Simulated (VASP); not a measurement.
# Si3Cl in VASP: a series of runs

Si3Cl is run at these levels: PBEsol, HSE06; tasks: single point.

Everything below comes from runs of VASP 6.6.1. Logs are shortened: lines on timing, memory, paths and dates and some standing lists are left out, and cuts for length are marked.

## Step 1: The cell of the first run

The cell holds a slab with vacuum, 8 atoms: a = 3.840 Å, b = 3.840 Å, c = 24.200 Å, α = 90.00°, β = 90.00°, γ = 120.00°.

## Step 2: Single point, PBEsol

File INCAR:

```
ALGO = Normal ; EDIFF = 1E-6
ENCUT = 520 ; GGA = PS
ISIF = 2 ; ISMEAR = 0
LASPH = T ; LCHARG = F
LREAL = F ; LUSENCCL = F
LWAVE = F ; NBANDS = 29
NELM = 80 ; PREC = Accurate
SIGMA = 0.01
```

File KPOINTS:

```
k-points
0
Gamma
  6 6 1
```

File POSCAR:

```
Si3Cl
1.0
    3.8402969286      0.0000000000      0.0000000000
   -1.9201484643      3.3257946983      0.0000000000
    0.0000000000      0.0000000000     24.2000000000
Si Cl
6 2
Direct
    0.3333333333      0.6666666668      0.3549310669
    0.9999999999      1.0000000001      0.3866225188
    0.9999999999      1.0000000001      0.4838005946
    0.6666666666      0.3333333334      0.5161994054
    0.6666666666      0.3333333334      0.6133774812
    0.3333333333      0.6666666668      0.6450689331
    0.3333333333      0.6666666668      0.2696030022
    0.3333333333      0.6666666668      0.7303969978
```

Potentials or basis: VASP PAW PBE potentials, release 64 (Si, Cl).

Launch:

```console
> cat potpaw_PBE.64/Si/POTCAR potpaw_PBE.64/Cl/POTCAR > POTCAR
> mpirun -np 1 vasp_std > vasp.out
```

OUTCAR:

```text
EDIFF = 1E-6
   ENCUT = 520
   GGA = PS
   ISIF = 2
   ISMEAR = 0
   LASPH = T
   LREAL = F
   NELM = 80
   PREC = Accurate

 ion  position               nearest neighbor table
   1  0.333  0.667  0.355-   7 2.06   2 2.35   2 2.35   2 2.35
   2  1.000  0.000  0.387-   1 2.35   1 2.35   1 2.35   3 2.35
   3  1.000  0.000  0.484-   2 2.35   4 2.35   4 2.35   4 2.35
   4  0.667  0.333  0.516-   5 2.35   3 2.35   3 2.35   3 2.35
   5  0.667  0.333  0.613-   6 2.35   6 2.35   6 2.35   4 2.35
   6  0.333  0.667  0.645-   8 2.06   5 2.35   5 2.35   5 2.35
   7  0.333  0.667  0.270-   1 2.06
   8  0.333  0.667  0.730-   6 2.06

  LATTYP: Found a hexagonal cell.
 ALAT       =     3.8402969286
 C/A-ratio  =     6.3015960614

  Lattice vectors:

 A1 = (   3.8402969286,   0.0000000000,   0.0000000000)
 A2 = (  -1.9201484643,   3.3257946983,   0.0000000000)
 A3 = (   0.0000000000,   0.0000000000,  24.2000000000)

Analysis of symmetry for initial positions (statically):
=====================================================================
 Subroutine PRICEL returns:
 Original cell was already a primitive cell.

 Routine SETGRP: Setting up the symmetry group for a
 hexagonal supercell.

 Subroutine GETGRP returns: Found 12 space group operations
 (whereof  6 operations were pure point group operations)
 out of a pool of 24 trial point group operations.

The static configuration has the point symmetry C_3v.
 The point group associated with its full space group is D_3d.

Analysis of symmetry for dynamics (positions and initial velocities):
=====================================================================
 Subroutine PRICEL returns:
 Original cell was already a primitive cell.

 Routine SETGRP: Setting up the symmetry group for a
 hexagonal supercell.

 Subroutine GETGRP returns: Found 12 space group operations
 (whereof  6 operations were pure point group operations)
 out of a pool of 24 trial point group operations.

The dynamic configuration has the point symmetry C_3v.
 The point group associated with its full space group is D_3d.

 Subroutine INISYM returns: Found 12 space group operations
 (whereof  6 operations are pure point group operations),
 and found     1 'primitive' translations

----------------------------------------------------------------------------------------

                                     Primitive cell

  volume of cell :     309.0833

  direct lattice vectors                    reciprocal lattice vectors
     3.840296929  0.000000000  0.000000000     0.260396531  0.150340008 -0.000000000
    -1.920148464  3.325794698  0.000000000     0.000000000  0.300680015  0.000000000
     0.000000000  0.000000000 24.200000000     0.000000000 -0.000000000  0.041322314

  length of vectors
     3.840296929  3.840296929 24.200000000     0.300680015  0.300680015  0.041322314

  position of ions in fractional coordinates (direct lattice)
     0.333333333  0.666666667  0.354931067
     1.000000000  0.000000000  0.386622519
     1.000000000  0.000000000  0.483800595
     0.666666667  0.333333333  0.516199405
     0.666666667  0.333333333  0.613377481
     0.333333333  0.666666667  0.645068933
     0.333333333  0.666666667  0.269603002
     0.333333333  0.666666667  0.730396998

  ion indices of the primitive-cell ions
   primitive index   ion index
                 1           1
                 2           2
                 3           3
                 4           4
                 5           5
                 6           6
                 7           7
                 8           8

----------------------------------------------------------------------------------------

 KPOINTS: k-points

Automatic generation of k-mesh.
 Grid dimensions read from file:
 generate k-points for:    6    6    1

 Generating k-lattice:

  Cartesian coordinates                     Fractional coordinates (reciprocal lattice)
     0.043399422  0.025056668 -0.000000000     0.166666667  0.000000000  0.000000000
     0.000000000  0.050113336  0.000000000     0.000000000  0.166666667  0.000000000
     0.000000000 -0.000000000  0.041322314     0.000000000  0.000000000  1.000000000

  Length of vectors
     0.050113336  0.050113336  0.041322314

  Shift w.r.t. Gamma in fractional coordinates (k-lattice)
     0.000000000  0.000000000  0.000000000

 Subroutine IBZKPT returns following result:
 ===========================================

 Found      7 irreducible k-points:

 Following reciprocal coordinates:
            Coordinates               Weight
  0.000000  0.000000  0.000000      1.000000
  0.166667  0.000000  0.000000      6.000000
  0.333333  0.000000  0.000000      6.000000
  0.500000  0.000000  0.000000      3.000000
  0.166667  0.166667  0.000000      6.000000
  0.333333  0.166667  0.000000     12.000000
  0.333333  0.333333  0.000000      2.000000
   k-points           NKPTS =      7   k-points in BZ     NKDIM =      7   number of bands    NBANDS=     29
   number of dos      NEDOS =    301   number of ions     NIONS =      8
   total plane-waves  NPLWV = 162000
   dimension x,y,z NGX =    30 NGY =   30 NGZ =  180
   dimension x,y,z NGXF=    60 NGYF=   60 NGZF=  360
   ions per type =               6   2
   NGX,Y,Z   is equivalent  to a cutoff of  12.99, 12.99, 12.37 a.u.
   NGXF,Y,Z  is equivalent  to a cutoff of  25.97, 25.97, 24.73 a.u.
 SYSTEM =  unknown system
   PREC   = accura    normal or accurate (medium, high low for compatibility)
   ISTART =      0    job   : 0-new  1-cont  2-samecut
   ICHARG =      2    charge: 1-file 2-atom 10-const
   ISPIN  =      1    spin polarized calculation?
   LNONCOLLINEAR =      F non collinear calculations
   LSORBIT =      F    spin-orbit coupling
   LASPH  =      T    aspherical Exc in radial PAW
   ENCUT  =  520.0 eV  38.22 Ry    6.18 a.u.   7.14  7.14 45.00*2*pi/ulx,y,z
   NELM   =     80;   NELMIN=  2; NELMDL= -5     # of ELM steps
   EDIFF  = 0.1E-05   stopping-criterion for ELM
   LREAL  =      F    real-space projection
   EDIFFG = 0.1E-04   stopping-criterion for IOM
   NSW    =      0    number of steps for IOM
   IBRION =     -1    ionic relax: 0-MD 1-quasi-New 2-CG
   NFREE  =      0    steps in history (QN), initial steepest desc. (CG)
   ISIF   =      2    stress and relaxation
   ISYM   =      2    0-nonsym 1-usesym 2-fastsym
   POTIM  = 0.5000    time-step for ionic-motion
   TEBEG  =    0.0;   TEEND  =   0.0 temperature during run
   PSTRESS=    0.0 pullay stress
   NELECT =      38.0000    total number of electrons
   NUPDOWN=      -1.0000    fix difference up-down
   EMIN   =  10.00;   EMAX   =-10.00  energy-range for DOS
   EFERMI =   0.00;   METHOD = LEGACY
   ISMEAR =     0;   SIGMA  =   0.01  broadening in eV -4-tet -1-fermi 0-gaus
   EFERMI_NEDOS =   21; number of points for ismear=-14 and -15
   IALGO  =     38    algorithm
   IMIX   =      4    mixing-type and parameters
     AMIX     =   0.40;   BMIX     =  1.00
     AMIX_MAG =   1.60;   BMIX_MAG =  1.00
  volume/ion in A,a.u.               =      38.64       260.72
  Fermi-wavevector in a.u.,A,eV,Ry     =   0.814037  1.538307  9.015986  0.662656
  Thomas-Fermi vector in A             =   1.923871
   LORBIT       =      0    0 simple, 1 ext, 2 COOP (PROOUT), +10 PAW based schemes
   GGA     = PS    functional components
   LHFCALC =     F    Hartree Fock is set to
   AEXX    =    0.0000 exact exchange contribution
   IVDW    =     0    specifies the selected vdW correction
   LEPSILON=     F    determine dielectric tensor
   LRPA    =     F    only Hartree local field effects (RPA)
 non-spin polarized calculation
 Gauss-broadening in eV      SIGMA  =   0.01
  energy-cutoff  :      520.00
  volume of cell :      309.08
 maximum number of plane-waves:      8415
 NGX is ok and might be reduce to    30
   NGX = 15   NGY = 15   NGZ = 89

 number of electron      38.0000003 magnetization

 Free energy of the ion-electron system (eV)
  ---------------------------------------------------
  ext. energy  EPLUGINS =         0.00000000
  ---------------------------------------------------
  free energy    TOTEN  =       -41.11343970 eV

  energy without entropy =      -41.11343970  energy(sigma->0) =      -41.11343970

 E-fermi :   0.0053     XC(G=0):  -5.4743

 val. band max:       -0.0456406956   @ k =   0.0000   0.0000   0.0000
 cond. band min:       0.7564393468   @ k =   0.5000   0.0000   0.0000
 fundamental gap:      0.8020800425
 Fermi energy:         0.0053372311

 k-point     1 :       0.0000    0.0000    0.0000
  band No.  band energies     occupation
      1     -15.8534      2.00000
      2     -15.8532      2.00000
      3     -11.7124      2.00000
      4     -10.8704      2.00000
      5      -9.9974      2.00000
      6      -6.6131      2.00000
[... 21 lines left out ...]
     28       3.4343      0.00000
     29       3.4343      0.00000

 k-point     2 :       0.1667    0.0000    0.0000
  band No.  band energies     occupation
      1     -15.7933      2.00000
      2     -15.7932      2.00000
      3     -11.3979      2.00000
      4     -10.5748      2.00000
      5      -9.6997      2.00000
      6      -6.5276      2.00000
[... 21 lines left out ...]
     28       4.3535      0.00000
     29       4.7543      0.00000

 k-point     3 :       0.3333    0.0000    0.0000
  band No.  band energies     occupation
      1     -15.6694      2.00000
      2     -15.6693      2.00000
      3     -10.4963      2.00000
      4      -9.7399      2.00000
      5      -8.8714      2.00000
      6      -6.8223      2.00000
[... 21 lines left out ...]
     28       5.9179      0.00000
     29       6.2773      0.00000

 k-point     4 :       0.5000    0.0000    0.0000
  band No.  band energies     occupation
      1     -15.6053      2.00000
      2     -15.6053      2.00000
      3      -9.5155      2.00000
      4      -9.0294      2.00000
      5      -8.3089      2.00000
      6      -7.5119      2.00000
[... 21 lines left out ...]
     28       6.0889      0.00000
     29       6.4855      0.00000

 k-point     5 :       0.1667    0.1667    0.0000
  band No.  band energies     occupation
      1     -15.7010      2.00000
      2     -15.7009      2.00000
      3     -10.7857      2.00000
      4     -10.0032      2.00000
      5      -9.1270      2.00000
      6      -6.5929      2.00000
[... 21 lines left out ...]
     28       4.3339      0.00000
     29       4.9052      0.00000

 k-point     6 :       0.3333    0.1667    0.0000
  band No.  band energies     occupation
      1     -15.6059      2.00000
      2     -15.6059      2.00000
      3      -9.6865      2.00000
      4      -9.0434      2.00000
      5      -8.2268      2.00000
      6      -7.4067      2.00000
[... 21 lines left out ...]
     28       5.4167      0.00000
     29       6.3052      0.00000

 k-point     7 :       0.3333    0.3333    0.0000
  band No.  band energies     occupation
      1     -15.5741      2.00000
      2     -15.5740      2.00000
      3      -8.7246      2.00000
      4      -8.7246      2.00000
      5      -7.8667      2.00000
      6      -7.8441      2.00000
[... 21 lines left out ...]
     28       5.9263      0.00000
     29       5.9318      0.00000

------------------------ aborting loop because EDIFF is reached ----------------------------------------

  FORCE on cell =-STRESS in cart. coord.  units (eV):
  Direction    XX          YY          ZZ          XY          YZ          ZX
  --------------------------------------------------------------------------------------
  -------------------------------------------------------------------------------------
  Total        0.8070062      0.8070062     -0.0455815      0.0000000     -0.0000000     -0.0000000
  in kB        4.1832311      4.1832311     -0.2362780      0.0000000     -0.0000000     -0.0000000
  external PRESSURE =       2.7100614 kB  Pullay stress =       0.0000000 kB

 VOLUME and BASIS-vectors are now :
 -----------------------------------------------------------------------------
  energy-cutoff  :      520.00
  volume of cell :      309.08
      direct lattice vectors                 reciprocal lattice vectors
     3.840296929  0.000000000  0.000000000     0.260396531  0.150340008 -0.000000000
    -1.920148464  3.325794698  0.000000000     0.000000000  0.300680015  0.000000000
     0.000000000  0.000000000 24.200000000     0.000000000 -0.000000000  0.041322314

 POSITION                                       TOTAL-FORCE (eV/Angst)
 -----------------------------------------------------------------------------------
     -0.00000      2.21720      8.58933        -0.000000     -0.000000     -0.035435
      3.84030      0.00000      9.35626        -0.000000     -0.000000      0.000446
      3.84030      0.00000     11.70797        -0.000000      0.000000      0.001793
      1.92015      1.10860     12.49203        -0.000000     -0.000000     -0.001793
      1.92015      1.10860     14.84374        -0.000000      0.000000     -0.000446
     -0.00000      2.21720     15.61067        -0.000000      0.000000      0.035435
     -0.00000      2.21720      6.52439         0.000000     -0.000000      0.023258
     -0.00000      2.21720     17.67561         0.000000      0.000000     -0.023258
 -----------------------------------------------------------------------------------
    total drift:                                0.000001     -0.000001     -0.000000

  FREE ENERGIE OF THE ION-ELECTRON SYSTEM (eV)
  ---------------------------------------------------
  free  energy   TOTEN  =       -41.1134397013 eV

  energy  without entropy=      -41.1134397013  energy(sigma->0) =      -41.11343970
```

Run time: 43 s. Hardware: 1 × NVIDIA H100 80GB with 1 thread of AMD EPYC 7R13 (Zen 3), shared host; peak memory 1.4 GiB.

What came out:

```yaml
Free_energy: -41.1134 eV
Largest_force: 0.035 eV/Å
Band_gap_on_the_k_mesh: 0.80 eV (least direct gap 1.46 eV)
```

Forces in eV/Å, atoms in the order of the input:
```
Si   0.000  0.000 -0.035
Si   0.000  0.000  0.000
Si   0.000  0.000  0.002
Si   0.000  0.000 -0.002
Si   0.000  0.000  0.000
Si   0.000  0.000  0.035
Cl   0.000  0.000  0.023
Cl   0.000  0.000 -0.023
```

Caveat: the PAW data sets were made with another functional, which shifts forces and pressure a little.

## Step 3: Single point, HSE06

This run uses another cell than the first one.

File POSCAR:

```
Si3Cl
1.0
    3.8402969286      0.0000000000      0.0000000000
   -1.9201484643      3.3257946983      0.0000000000
    0.0000000000      0.0000000000     45.5000000000
Si Cl
6 2
Direct
    0.3333333333      0.6666666668      0.4228424576
    0.9999999999      1.0000000001      0.4396981309
    0.9999999999      1.0000000001      0.4913840525
    0.6666666666      0.3333333334      0.5086159475
    0.6666666666      0.3333333334      0.5603018691
    0.3333333333      0.6666666668      0.5771575424
    0.3333333333      0.6666666668      0.3774591792
    0.3333333333      0.6666666668      0.6225408208
```

File INCAR.step1:

```
SYSTEM = Si3Cl
ALGO     = Normal         ! electronic algorithm
DIPOL    = 0.5 0.5 0.500
EDIFF    = 1E-5           ! SCF threshold, eV
ENCUT    = 520            ! plane-wave cutoff, eV
GGA      = PE             ! functional
IDIPOL   = 3            
ISIF     = 2              ! what is computed and relaxed
ISMEAR   = 0              ! smearing method
LASPH    = .True.         ! aspherical terms in the spheres
LCHARG   = .False.        ! write CHGCAR
LDIPOL   = .True.       
LREAL    = .False.        ! projectors in reciprocal space
LUSENCCL = .False.      
LWAVE    = .True.         ! write WAVECAR
NBANDS   = 29             ! bands
NELM     = 80             ! most SCF steps
PREC     = Accurate       ! precision mode
SIGMA    = 0.01           ! smearing width, eV
```

File INCAR.step2:

```
SYSTEM = Si3Cl
ALGO     = Normal         ! electronic algorithm
DIPOL    = 0.5 0.5 0.500
EDIFF    = 1E-6           ! SCF threshold, eV
ENCUT    = 520            ! plane-wave cutoff, eV
GGA      = PE             ! functional
HFSCREEN = 0.2079         ! screening, 1/A
IDIPOL   = 3            
ISIF     = 2              ! what is computed and relaxed
ISMEAR   = 0              ! smearing method
ISTART   = 1            
LASPH    = .True.         ! aspherical terms in the spheres
LCHARG   = .False.        ! write CHGCAR
LDIPOL   = .True.       
LHFCALC  = .True.         ! exact exchange
LREAL    = .False.        ! projectors in reciprocal space
LUSENCCL = .False.      
LWAVE    = .False.        ! write WAVECAR
NBANDS   = 29             ! bands
NELM     = 80             ! most SCF steps
PREC     = Accurate       ! precision mode
PRECFOCK = Fast         
SIGMA    = 0.01           ! smearing width, eV
```

File KPOINTS:

```
k-points
0
Gamma
  3 3 1
  0 0 0
```

Potentials or basis: VASP PAW PBE potentials, release 64 (Si, Cl).

Launch:

```console
> cat potpaw_PBE.64/Si/POTCAR potpaw_PBE.64/Cl/POTCAR > POTCAR
> cp INCAR.step1 INCAR
> mpirun -np 1 vasp_std > vasp.out
> cp INCAR.step2 INCAR
> mpirun -np 1 vasp_std > vasp.out
```

Run time: 4.5 min. Hardware: 1 × NVIDIA H100 80GB with 1 thread of AMD EPYC 7R13 (Zen 3), shared host; peak memory 1.5 GiB.

It converged, with:

```yaml
Free_energy: -44.9400 eV
Largest_force: 0.197 eV/Å
Band_gap_on_the_k_mesh: 1.81 eV (least direct gap 2.41 eV)
```

Forces on the atoms (eV/Å):
```
Si   0.000  0.000 -0.054
Si   0.000  0.000 -0.066
Si   0.000  0.000  0.063
Si   0.000  0.000 -0.063
Si   0.000  0.000  0.066
Si   0.000  0.000  0.054
Cl   0.000  0.000  0.197
Cl   0.000  0.000 -0.197
```

Levels at points of the mesh, in eV from the valence-band top:
```tsv
k point	band 16	band 17	band 18	band 19	band 20	band 21	band 22	band 23
(0.00, 0.00, 0.00)	-0.43	-0.43	0.00	0.00	2.41	2.76	2.99	3.92
```

Caveat: the k points lie up to 0.63 Å⁻¹ apart; the PAW data sets were made with another functional, which shifts forces and pressure a little.
